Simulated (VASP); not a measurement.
Calculation: PBE GGA with D3 dispersion (zero damping), VASP's PBE PAW potentials (set 64) (plane waves; VASP).

VASP input:

INCAR:
```
! general
SYSTEM = K2S
PREC   = Accurate
ENCUT  = 520   ! plane-wave cut-off (eV)
LREAL  = .FALSE.   ! projection in real space or not
LASPH  = .TRUE.   ! aspherical one-centre terms

! electronic loop
EDIFF  = 1E-7
NELM   = 100   ! most electronic steps
ALGO   = Normal   ! blocked Davidson

! smearing
ISMEAR = 0
SIGMA  = 0.05   ! width (eV)

! functional
GGA    = PE   ! PBE
IVDW   = 11   ! D3, zero damping

! ions
ISIF   = 2   ! forces and stress, cell fixed

! output
LWAVE  = .FALSE.
LCHARG = .FALSE.
```

File POSCAR:
```
K2S
1.0
  0.0000000000   3.6608989770   3.6608989770
  3.6608989770   0.0000000000   3.6608989770
  3.6608989770   3.6608989770   0.0000000000
K S
2 1
Cartesian
  1.8304494885   1.8304494885   1.8304494885
  5.4913484655   5.4913484655   5.4913484655
  3.6608989770   3.6608989770   0.0000000000
```

KPOINTS:
```
K-points
0
G
 5 5 5
```

POTCAR, in this order: K_sv S (PBE.64 set). Program: vasp_std.

The run wrote:

File OUTCAR:
```
 ion  position               nearest neighbor table
   1  0.250  0.250  0.250-   3 3.17   3 3.17   3 3.17   3 3.17   2 3.66   2 3.66   2 3.66   2 3.66
                             2 3.66   2 3.66
   2  0.750  0.750  0.750-   3 3.17   3 3.17   3 3.17   3 3.17   1 3.66   1 3.66   1 3.66   1 3.66
                             1 3.66   1 3.66
   3  0.000  0.000  0.000-   2 3.17   2 3.17   2 3.17   1 3.17   2 3.17   1 3.17   1 3.17   1 3.17
  LATTYP: Found a face centered cubic cell.
 ALAT       =     7.3217979540
 Subroutine PRICEL returns:
 Original cell was already a primitive cell.
 Subroutine GETGRP returns: Found 48 space group operations
The static configuration has the point symmetry O_h .
The dynamic configuration has the point symmetry O_h .
 Subroutine INISYM returns: Found 48 space group operations
 Subroutine IBZKPT returns following result:
 Found     10 irreducible k-points:

 Following reciprocal coordinates:
            Coordinates               Weight
  0.000000  0.000000  0.000000      1.000000
  0.200000  0.000000  0.000000      8.000000
  0.400000  0.000000  0.000000      8.000000
  0.200000  0.200000  0.000000      6.000000
  0.400000  0.200000  0.000000     24.000000
 -0.400000  0.200000  0.000000     24.000000
 -0.200000  0.200000  0.000000     12.000000
  0.400000  0.400000  0.000000      6.000000
 -0.400000  0.400000  0.000000     12.000000
 -0.400000  0.400000  0.200000     24.000000
   k-points           NKPTS =     10   k-points in BZ     NKDIM =     10   number of bands    NBANDS=     16
   number of dos      NEDOS =    301   number of ions     NIONS =      3
   total plane-waves  NPLWV =  64000
   dimension x,y,z NGX =    40 NGY =   40 NGZ =   40
   dimension x,y,z NGXF=    80 NGYF=   80 NGZF=   80
   ions per type =               2   1
   PREC   = accura    normal or accurate (medium, high low for compatibility)
   ISTART =      0    job   : 0-new  1-cont  2-samecut
   ICHARG =      2    charge: 1-file 2-atom 10-const
   ISPIN  =      1    spin polarized calculation?
   LNONCOLLINEAR =      F non collinear calculations
...
```

File OSZICAR:
```
       N       E                     dE             d eps       ncg     rms          rms(c)
DAV:   1     0.157522074726E+03    0.15752E+03   -0.11246E+04   320   0.130E+03
DAV:   2     0.134076850399E+01   -0.15618E+03   -0.15270E+03   360   0.339E+02
DAV:   3    -0.105997177421E+02   -0.11940E+02   -0.11923E+02   624   0.765E+01
DAV:   4    -0.108209508732E+02   -0.22123E+00   -0.22119E+00   448   0.992E+00
DAV:   5    -0.108320600620E+02   -0.11109E-01   -0.11109E-01   536   0.135E+00    0.547E+00
DAV:   6    -0.946114690535E+01    0.13709E+01   -0.41112E+00   376   0.879E+00    0.485E+00
DAV:   7    -0.938034534875E+01    0.80802E-01   -0.11309E+00   400   0.396E+00    0.383E+00
DAV:   8    -0.939811324790E+01   -0.17768E-01   -0.23088E-01   344   0.218E+00    0.518E-01
DAV:   9    -0.939275633031E+01    0.53569E-02   -0.67223E-02   416   0.936E-01    0.471E-01
DAV:  10    -0.939770121051E+01   -0.49449E-02   -0.78180E-03   336   0.424E-01    0.740E-02
DAV:  11    -0.939796847527E+01   -0.26726E-03   -0.20996E-03   448   0.170E-01    0.321E-02
DAV:  12    -0.939819062244E+01   -0.22215E-03   -0.71995E-04   344   0.108E-01    0.401E-02
DAV:  13    -0.939819010328E+01    0.51916E-06   -0.22348E-05   520   0.202E-02    0.264E-02
DAV:  14    -0.939818729153E+01    0.28118E-05   -0.26767E-05   368   0.171E-02    0.344E-03
DAV:  15    -0.939818711079E+01    0.18074E-06   -0.12001E-06   432   0.600E-03    0.310E-03
DAV:  16    -0.939818711754E+01   -0.67537E-08   -0.80388E-08   296   0.164E-03
   1 F= -.99477863E+01 E0= -.99477863E+01  d E =-.346958E-17
```

### OUTCAR
```
------------------------ aborting loop because EDIFF is reached ----------------------------------------
 Edisp (eV)   -0.54960
  FORCE on cell =-STRESS in cart. coord.  units (eV):
  Direction    XX          YY          ZZ          XY          YZ          ZX
  --------------------------------------------------------------------------------------
  Total       0.31175     0.31175     0.31175     0.00000     0.00000     0.00000
  in kB       5.09001     5.09001     5.09001     0.00000     0.00000     0.00000
  external pressure =        5.09 kB  Pullay stress =        0.00 kB
  volume of cell :       98.13
      direct lattice vectors                 reciprocal lattice vectors
     0.000000000  3.660898977  3.660898977    -0.136578475  0.136578475  0.136578475
     3.660898977  0.000000000  3.660898977     0.136578475 -0.136578475  0.136578475
     3.660898977  3.660898977  0.000000000     0.136578475  0.136578475 -0.136578475
  FREE ENERGIE OF THE ION-ELECTRON SYSTEM (eV)
  ---------------------------------------------------
  free  energy   TOTEN  =        -9.9477863438 eV

  energy  without entropy=       -9.9477863438  energy(sigma->0) =       -9.94778634
```
(Selected blocks of OUTCAR.)

The compound is K2S in the antifluorite structure. This cell is one point of a volume scan, at 0.97 of the reference volume.
